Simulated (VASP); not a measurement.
VASP runs on Ca (fcc) share one base input (PBE GGA, plane waves, VASP's PBE PAW potentials (set 64)) and change the settings named in each case.

File POSCAR:
```
Ca
1
    0.0000000000     2.8199560000     2.7420570000
    2.7970460000     0.0000000000     2.7420570000
    2.7970460000     2.8199560000     0.0000000000
Ca
1
Direct
  0.0000000000   0.0000000000   0.0000000000
```

### INCAR
```
SYSTEM = Ca
PREC = Accurate; ENCUT = 400; LREAL = .FALSE.
LASPH = .TRUE.
EDIFF = 1E-6; NELM = 100; ALGO = Normal
ISMEAR = 1; SIGMA = 0.1
GGA = PE
ISIF = 2
LWAVE = .FALSE.; LCHARG = .FALSE.
```

**KPOINTS**
```
Automatic
0
Gamma
  10 10 10
0 0 0
```

POTCAR, in this order: Ca_sv (PBE.64 set). Program: vasp_std.

```json
[
 {"change": "base run", "E(σ→0) (eV/atom)": "-1.9305", "pressure (GPa)": "-0.43", "plane waves": "807"},
 {"change": "ENCUT = 200", "E(σ→0) (eV/atom)": "-2.0317", "pressure (GPa)": "-3.70", "plane waves": "292"},
 {"change": "ENCUT = 250", "E(σ→0) (eV/atom)": "-1.9450", "pressure (GPa)": "-0.78", "plane waves": "400"},
 {"change": "ENCUT = 450", "E(σ→0) (eV/atom)": "-1.9296", "pressure (GPa)": "-0.43", "plane waves": "958"},
 {"change": "ENCUT = 500", "E(σ→0) (eV/atom)": "-1.9297", "pressure (GPa)": "-0.43", "plane waves": "1110"},
 {"change": "ENCUT = 550", "E(σ→0) (eV/atom)": "-1.9297", "pressure (GPa)": "-0.42", "plane waves": "1297"},
 {"change": "ENCUT = 650", "E(σ→0) (eV/atom)": "-1.9296", "pressure (GPa)": "-0.40", "plane waves": "1648"},
 {"change": "ENCUT = 700", "E(σ→0) (eV/atom)": "-1.9295", "pressure (GPa)": "-0.40", "plane waves": "1842"}
]
```

Left out are runs that ran out of time, are held back, or changed the cell or the kind of run, fixed moments of cells without a moment, rows past the twelfth, gaps on odd meshes, pressures of charged cells and columns that move by less than the noise.

The compound is Ca in the fcc structure. The cell was not relaxed at this level, it is distorted from the ideal structure.
